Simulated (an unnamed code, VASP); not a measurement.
# HfO2: VASP beside the unnamed code, part 2 of 3

Wanted: the spread between two codes on one cell, functional and k mesh. The cell is taken from a series of runs on this material, whose earlier steps may have relaxed, scaled, displaced or heated it; both programs get it as it stands.

VASP 6.6.1 and the unnamed code.

So far: The starting structure; VASP: zone-centre phonons, PBE, pair 1.

## Step 3: unnamed code: zone-centre phonons, PBE, pair 1

Level of this step: the unnamed code beside VASP: Kohn-Sham DFT, plane waves, PBE (unnamed code).

The unnamed code runs on its PAW soft_1 files.

The same cell, functional and mesh now go to the unnamed code, which takes its cutoff from its data sets.

input.yaml reads:

```yaml
crystal:
  lattice:
    - [3.3499547768, 0.0, 0.0]
    - [-1.6749773884, 2.816646542, 0.0]
    - [0.0, 0.0, 28.308]
  atoms:
    - { symbol: Hf, position: [0.0, 0.0, 0.3532570298] }
    - { symbol: O, position: [0.3344442167, 0.6688884334, 0.3867396751] }
    - { symbol: O, position: [0.6655557833, 0.3311115666, 0.3197743845] }
  periodic: [true, true, false]
kpoints:
  mp_grid: { grid: [9, 9, 1] }
hamiltonian:
  xc: pbe
  pseudopotentials: { kind: paw, paw: { folder: soft_1 } }
scf:
  occupations: { method: fixed }
output:
  eigenvalues: true
phonons:
  method: dfpt
```

Started as:

```
> dft run input.yaml --threads 4 --pin off --max-ram 16384MiB --backend cpu --events-out ev --progress --plain --runs-dir out
```

Numbers of over 12 decimals in the logs are rounded to 6 here.

Output:

```text
Warning: crystal.symmetry: narrowed to the stabiliser of the run's FFT grids — unitary ops 4 → 2. A phonons.method: dfpt run fills in the rows of the dynamical matrix that it does not solve by its symmetry operations, which is exact only for operations that map its FFT grids onto themselves: filled in by any other, the frequencies could depend on the order in which like atoms are typed, or, by more than the grids' own error, on where the crystal sits among the grids' points. Excluded: 2 operations. The run can therefore solve more perturbations, solve them on more k-points, or both, and cost more. [rest of the remark cut]
Engine: dft, aarch64-unknown-linux-gnu
Pseudopotentials: kind: paw
Pseudopotential: Hf, paw, valence charge 26, recommended cutoff 420 eV (normal), soft_1/Hf.paw
Pseudopotential: O, paw, valence charge 6, recommended cutoff 420 eV (normal), soft_1/O.paw
Functional definition: PBE
  parameter kappa = 0.804
  parameter beta = 0.066725
  exchange = pbe_x(kappa = kappa, mu = beta*pi^2/3)
  correlation = pbe_c(beta = beta)
Crystal: 3 atoms, lattice volume = 267.104 Å³
Basis set: ecut = 420 eV, 5319 PW (Γ), exchange–correlation on 48×48×384 points (8 copies of the dense FFT grid, shifted against one another)
Bands: 23, of which v1, the nominal top of the filled ones, is band 19 counted from 1 (18 counted from 0)
Symmetry: 4 space group operations
k-points: 25 of 81 (irreducible under 2 space group operations, time reversal used)
Non-local potential: Hf, projectors of the file, l = 0: 3, l = 1: 2, l = 2: 2, l = 3: 3
Non-local potential: O, projectors of the file, l = 0: 2, l = 1: 2, l = 2: 1
PAW form: soft (Blöchl's): semilocal exchange-correlation on the pseudo side does not see the compensation charge
PAW one-centre angular grid: Hf, 590 points (default); XC on 64 Gauss nodes
PAW one-centre angular grid: O, 110 points (default); XC on 64 Gauss nodes
Initial density: superposition of atomic densities (neutral atoms: chi_scale 0, normalization atom)
Initial wavefunctions: pseudopotential atomic-orbital guess
Functional: x = pbe(κ = 0.804, μ = 0.219515), c = pbe(β = 0.066725)
SCF iter   1: F=—  HF=-16866.036232 eV  |F-HF|=—  |Δ(HF+E_count)|=         —  Δρ=7.28e-2  dr2=1.54e1  ethr=3.10e-3  ⟨swp⟩=6.0  Hψ=2836  notcnv=0  defer=46
preconditioner: auto → none  [insulator: Δε(μ)=7.750 eV  Ē_g=17.907 eV  n_scr=16 (ndim 8)  ℏωp=13.6 eV  f_vac=0.810  ε∞_Penn≈1.6]
SCF iter   2: F=—  HF=-16863.755547 eV  |F-HF|=—  |Δ(HF+E_count)|=    2.28e0  Δρ=6.62e-2  dr2=8.60e0  ethr=3.10e-3  ⟨swp⟩=5.0  Hψ=2061  notcnv=0  defer=37
SCF iter   3: F=—  HF=-16861.846473 eV  |F-HF|=—  |Δ(HF+E_count)|=    1.91e0  Δρ=1.11e-2  dr2=2.97e-1  ethr=3.10e-3  ⟨swp⟩=4.7  Hψ=1887  notcnv=0  defer=48
SCF iter   4: F=—  HF=-16861.819488 eV  |F-HF|=—  |Δ(HF+E_count)|=   2.70e-2  Δρ=4.46e-3  dr2=5.54e-2  ethr=7.82e-4  ⟨swp⟩=3.5  Hψ=1386  notcnv=0  defer=50
SCF iter   5: F=—  HF=-16861.804716 eV  |F-HF|=—  |Δ(HF+E_count)|=   1.48e-2  Δρ=1.51e-3  dr2=8.74e-3  ethr=1.46e-4  ⟨swp⟩=3.0  Hψ=1321  notcnv=0  defer=50
SCF iter   6: F=—  HF=-16861.802410 eV  |F-HF|=—  |Δ(HF+E_count)|=   2.31e-3  Δρ=1.88e-4  dr2=5.30e-5  ethr=2.30e-5  ⟨swp⟩=3.3  Hψ=1282  notcnv=0  defer=50
SCF iter   7: F=—  HF=-16861.802406 eV  |F-HF|=—  |Δ(HF+E_count)|=   4.55e-6  Δρ=9.73e-5  dr2=1.63e-5  ethr=1.40e-7  ⟨swp⟩=3.9  Hψ=1609  notcnv=0  defer=50
SCF iter   8: F=—  HF=-16861.802419 eV  |F-HF|=—  |Δ(HF+E_count)|=   1.28e-5  Δρ=5.25e-5  dr2=1.08e-5  ethr=4.29e-8  ⟨swp⟩=2.5  Hψ=1131  notcnv=0  defer=49
SCF iter   9: F=—  HF=-16861.802413 eV  |F-HF|=—  |Δ(HF+E_count)|=   6.03e-6  Δρ=1.38e-5  dr2=6.94e-7  ethr=2.85e-8  ⟨swp⟩=3.6  Hψ=1232  notcnv=0  defer=47
SCF iter  10: F=—  HF=-16861.802410 eV  |F-HF|=—  |Δ(HF+E_count)|=   2.57e-6  Δρ=1.40e-6  dr2=6.40e-9  ethr=1.83e-9  ⟨swp⟩=2.7  Hψ=1151  notcnv=0  defer=45
SCF iter  11: F=—  HF=-16861.802410 eV  |F-HF|=—  |Δ(HF+E_count)|=   3.62e-9  Δρ=2.76e-7  dr2=2.53e-10  ethr=1.68e-11  ⟨swp⟩=4.3  Hψ=1618  notcnv=0  defer=45
SCF iter  12: F=-16861.802410 eV  HF=-16861.802410 eV  |F-HF|=2.18e-11  |Δ(HF+E_count)|=  9.46e-11  Δρ=5.48e-8  dr2=7.13e-12  ethr=1.00e-12  ⟨swp⟩=20.6  Hψ=6209  notcnv=0
SCF 1 converged in 12 iterations: F = -16861.802410 eV  dr2 = 7.13e-12
  greatest PAW one-centre occupation: 0.999 electrons in one spin orbital (limit 2), on the Hf atom at site 0 (counted from 0), in its partial waves of l = 0
DFPT response loops at Γ: preconditioner auto → none (the input reference at scf.mixing.eps_inf says where Resta's filter doesn't serve); β = 0.50; Broyden in place of MSR1
SCF converged after 12 iterations
Free energy (F): -16861.802410 eV
Harris-Foulkes:  -16861.802410 eV  (|F-HF|=2.18e-11)
Internal energy: -16861.802410 eV  (E = F + TS)
E sigma→0 (E₀):  -16861.802410 eV
Fermi energy:    -7.688642 eV
--- Per-component energies (eV) ---
  E_band       = -815.140713
  E_kinetic    = 738.575133
  E_local      = -93941.754076  (includes V_loc(G=0)·N_el)
  E_nonlocal   = 168.408902
  E_hartree    = 46402.120092
  E_xc         = -408.309094
  E_vxc        = -435.588462  (∫ρ·V_xc dr)
  E_paw        = -8024.774677  (= ΣΔE_a)
  E_vpaw       = -149.023770  (= ΣTr[D̂ρ^β])
  E_aug_tail   = 0.001573  (compensation charges beyond the density's cutoff)
  E_ewald      = 38203.929736
  E_smearing   = -0.000000  (= −TS)
  E_closure    = 0.000000  (closes the sum)
  Σ components = -16861.802410   (vs F -16861.802410, Δ=0.00e0)
--- Band table (eV; the first three rows and the last of 25) ---
  k-point 0: bands = [... 15 lower, -10.7610, -8.2746, -7.9829, -7.8608, -2.8006, -2.6786, -2.4182, -0.5780]
  k-point 1: bands = [... 15 lower, -10.6335, -8.3576, -8.1648, -8.0925, -2.7115, -2.5158, -2.0640, -0.4562]
  k-point 2: bands = [... 15 lower, -10.4215, -9.1233, -8.5332, -7.7934, -2.7727, -1.8733, -1.6340, -0.1513]
  k-point 24: bands = [... 15 lower, -10.1726, -9.0072, -8.9510, -7.8004, -2.4269, -1.8488, -1.5488, 0.8458]
--- Phonons (Γ-DFPT): 9 representative perturbations + reference, on 25 of 81 k-points (Σ response iterations 42) ---
  ASR residual: 7.852e-5 → 0.000e0 eV/Å²; symmetrization residual: 3.941e-6 eV/Å²
  The last average, over the group as it would stand without the narrowing to the FFT grids, took up to 6.064e-7 eV/Å² of the zone centre's force constants
  ASR residual per site (eV/Å²): 4.14e-5 7.14e-5 7.85e-5
  Γ frequencies (cm⁻¹): 0.00 0.00 0.00 209.92 247.12 483.48 504.37 507.58 525.86
  non-analytic LO–TO correction: not included (Born effective charges unavailable; polar crystals: no LO–TO splitting at Γ)
```

It took 52 s on 4 threads of Arm Neoverse V1, shared host; peak memory 0.96 GiB.

Reading the cycles: dr2 is the Hartree energy of the density residual (eV), the measure of convergence; HF is the Harris–Foulkes estimate of the energy, which meets the free energy F at convergence.

## Step 4: Side by side

Known differences besides the potentials themselves: fixed occupations in the unnamed code, narrow Gaussian smearing in VASP; the unnamed code cuts the interaction across the vacuum, VASP repeats the sheet without a dipole correction; the data sets hold 38 valence electrons in the unnamed code (on its PAW soft_1 files) and 22 in VASP; the cutoff is 420 eV in the unnamed code and 600 eV in VASP. Total energies have different zeros and are not compared.

The two programs side by side:

```
             quantity  unnamed  VASP  difference
optical mode 1 (cm⁻¹)   209.9  203.7     +3.04 %
optical mode 2 (cm⁻¹)   247.1  242.4     +1.93 %
optical mode 3 (cm⁻¹)   483.5  478.2     +1.10 %
optical mode 4 (cm⁻¹)   504.4  499.5     +0.98 %
optical mode 5 (cm⁻¹)   507.6  502.1     +1.09 %
optical mode 6 (cm⁻¹)   525.9  523.7     +0.40 %
```

Modes are paired by rising frequency, not by their patterns, so a pair may set unlike modes beside each other; they are those without the splitting of longitudinal modes. Where the cell holds vacuum, a pressure given here is an average over it and none of the material.

## Step 5: VASP: zone-centre phonons, PBE, pair 2

Second derivatives magnify differences that forces hide, and they need a tight electronic threshold.

INCAR reads:

```
SYSTEM = HfO2
PREC = Accurate
ENCUT = 600
EDIFF = 1E-08
NELM = 120
ISMEAR = 0
SIGMA = 0.01
LREAL = .FALSE.
ALGO = Normal
GGA = PE
NBANDS = 17
LASPH = .TRUE.
LORBIT = 11
LWAVE = .FALSE.
LCHARG = .FALSE.
ISIF = 2
IBRION = 8
GGA_COMPAT = .FALSE.
EFERMI = MIDGAP
NELMDL = -8
KPAR = 2
```

POSCAR reads:

```
HfO2
1.0
    3.2523832784      0.0000000000      0.0000000000
   -1.6261916392      2.9011459382      0.0000000000
    0.0000000000      0.0000000000     28.3080000000
Hf O
1 2
Direct
    0.0000000000      0.0000000000      0.3532570298
    0.3324898476      0.6649796952      0.3867391640
    0.6675101524      0.3350203048      0.3197748956
```

KPOINTS reads:

```
Automatic mesh
0
Gamma
9 9 1
0 0 0
```

Potentials, in the order of the species: Hf_pv and O (PBE family, release 64).

Started as:

```
> mpirun -np 2 vasp_std
```

Output:

```text
[... set-up lines as in an earlier step ...]
 entering main loop
       N       E                     dE             d eps       ncg     rms          rms(c)
DAV:   1     0.155800072545E+03    0.15580E+03   -0.10618E+04  1050   0.106E+03
DAV:   2    -0.109843754468E+02   -0.16678E+03   -0.15947E+03  1170   0.217E+02
DAV:   3    -0.351720485466E+02   -0.24188E+02   -0.24120E+02  1072   0.872E+01
DAV:   4    -0.355457921633E+02   -0.37374E+00   -0.37283E+00  1244   0.126E+01
[...]
DAV:  28    -0.297861493494E+02   -0.27090E-07    0.78709E-11   888   0.495E-05    0.204E-05
DAV:  29    -0.297861493604E+02   -0.10979E-07    0.15131E-10   794   0.373E-05    0.529E-06
DAV:  30    -0.297861493647E+02   -0.43183E-08    0.21938E-10   873   0.189E-05
   1 F= -.29786149E+02 E0= -.29786149E+02  d E =0.000000E+00
 Linear response reoptimize wavefunctions to high precision
DAV:   1    -0.297861493647E+02   -0.18190E-11    0.21584E-10   918   0.872E-06
 Linear response DOF=           6
 Linear response progress:
  Degree of freedom:   1/  6
[...]
RMM:  14    -0.363969626024E+00   -0.37473E-07    0.50002E-09  1634   0.735E-05    0.576E-05
RMM:  15    -0.363969559594E+00    0.66430E-07    0.12569E-08  1674   0.832E-05    0.351E-05
RMM:  16    -0.363969562341E+00   -0.27470E-08   -0.67890E-08  1644   0.646E-05    0.133E-05
 first order change of Fermi-energy  -0.70420E-01
 force on displaced ion       2 direction 2 :   0.000  -7.821   0.546
 Linear response progress:
  Degree of freedom:   6/  6
       N       E                     dE             d eps       ncg     rms          rms(c)
RMM:   1    -0.397859303163E+00   -0.39786E+00    0.28237E-01  1951   0.374E+00
RMM:   2    -0.392717363918E+00    0.51419E-02   -0.84519E-03  1391   0.588E-01    0.633E-01
RMM:   3    -0.393396440719E+00   -0.67908E-03   -0.14411E-03  1483   0.211E-01    0.405E-01
RMM:   4    -0.394982323830E+00   -0.15859E-02   -0.12869E-03  1408   0.213E-01    0.516E-02
[...]
RMM:  20    -0.394062226281E+00    0.40010E-08    0.10167E-07  1604   0.765E-05    0.451E-06
RMM:  21    -0.394062212329E+00    0.13952E-07    0.10308E-07  1621   0.681E-05    0.226E-06
RMM:  22    -0.394062210756E+00    0.15730E-08    0.74400E-08  1594   0.575E-05    0.198E-06
 first order change of Fermi-energy  -0.13996E+01
 force on displaced ion       2 direction 3 :  -0.000   0.573 -14.279
 Linear response finished
```

Hardware: 2 MPI ranks of AMD EPYC 7R43 (Zen 3), shared host.

From OUTCAR (step 5):

```text
  Total       -1.4029849     -3.5176919     -0.4528905      0.0000000      0.0222913      0.0000000
  in kB       -8.4155612    -21.1002648     -2.7165851      0.0000000      0.1337103      0.0000000
  external PRESSURE =     -10.7441370 kB  Pullay stress =       0.0000000 kB

 POSITION                                       TOTAL-FORCE (eV/Angst)
 -----------------------------------------------------------------------------------
      0.00000      0.00000     10.00000         0.000000      0.000000      0.000000
      0.00000      1.92920     10.94781        -0.000000      0.012114     -0.193816
      1.62619      0.97194      9.05219         0.000000     -0.012114      0.193816
 -----------------------------------------------------------------------------------
    total drift:                               -0.000000     -0.000002     -0.000013

[... 1 part as in an earlier step ...]

[... 1 further part left out ...]
```

## Step 6: unnamed code: zone-centre phonons, PBE, pair 2

The same cell, functional and mesh now go to the unnamed code, which takes its cutoff from its data sets.

The cell is taken from a series of runs on this material, whose earlier steps may have relaxed, scaled, displaced or heated it; both programs get it as it stands.

input.yaml, the sections that differ from step 3:

```yaml
crystal:
  lattice:
    - [3.2523832784, 0.0, 0.0]
    - [-1.6261916392, 2.9011459382, 0.0]
    - [0.0, 0.0, 28.308]
  atoms:
    - { symbol: Hf, position: [0.0, 0.0, 0.3532570298] }
    - { symbol: O, position: [0.3324898476, 0.6649796952, 0.386739164] }
    - { symbol: O, position: [0.6675101524, 0.3350203048, 0.3197748956] }
  periodic: [true, true, false]
# kpoints, hamiltonian, scf, output, phonons: as in step 3
```

Started as:

```
> dft run input.yaml --threads 4 --pin off --max-ram 16384MiB --backend cpu --events-out ev --progress --plain --runs-dir out
```

Output:

```text
[...]
Crystal: 3 atoms, lattice volume = 267.104 Å³
Basis set: ecut = 420 eV, 5303 PW (Γ), exchange–correlation on 48×48×384 points (8 copies of the dense FFT grid, shifted against one another)
Bands: 23, of which v1, the nominal top of the filled ones, is band 19 counted from 1 (18 counted from 0)
Symmetry: 4 space group operations
[...]
k-point 2: bands = [... 15 lower, -10.4636, -9.1712, -8.3472, -7.8450, -2.7286, -1.7741, -1.7453, -0.2716]
  k-point 24: bands = [... 15 lower, -10.1339, -9.1712, -8.8621, -7.8127, -2.4772, -2.0181, -1.0717, 1.0851]
[...]
ASR residual: 2.243e-4 → 0.000e0 eV/Å²; symmetrization residual: 5.081e-6 eV/Å²
[...]
ASR residual per site (eV/Å²): 1.77e-4 2.23e-4 2.24e-4
  Γ frequencies (cm⁻¹): 0.00 0.00 0.00 209.08 248.17 483.63 505.33 507.52 524.92
[...]
[key lines of the parts left out:]
SCF converged after 12 iterations
Free energy (F): -16861.802172 eV
Fermi energy:    -7.694746 eV
```

The job ended after 53 s (4 threads of Arm Neoverse V1, shared host; peak memory 0.96 GiB).

## Step 7: Comparison

What differs besides the data sets and the points named for the pairs above, as far as they apply: the data sets hold 38 valence electrons in the unnamed code (on its PAW soft_1 files) and 22 in VASP. Total energies have different zeros and are not compared.

The two programs side by side:

```
             quantity  unnamed  VASP  difference
optical mode 1 (cm⁻¹)   209.1  203.3     +2.83 %
optical mode 2 (cm⁻¹)   248.2  243.1     +2.07 %
optical mode 3 (cm⁻¹)   483.6  478.4     +1.08 %
optical mode 4 (cm⁻¹)   505.3  500.2     +1.02 %
optical mode 5 (cm⁻¹)   507.5  502.0     +1.11 %
optical mode 6 (cm⁻¹)   524.9  523.1     +0.35 %
```

Modes are paired by rising frequency, not by their patterns, so a pair may set unlike modes beside each other; they are those without the splitting of longitudinal modes. Where the cell holds vacuum, a pressure given here is an average over it and none of the material.

[end of part 2 of 3]

[Lines on the potential files, build, host, timing and source positions are cut from VASP's logs without a mark.]

[Logs are printed without paths, hosts, clocks, repeated set-up lines and the standing remarks that a program may print on its own settings, such as how far it seeks lower states.]

[Hosts, paths, dates, database ids (printed as entryN), source tags and the programs' standing remarks are cut or masked in the printed files.]

[VASP runs that did not converge can be left out without a line of their own.]
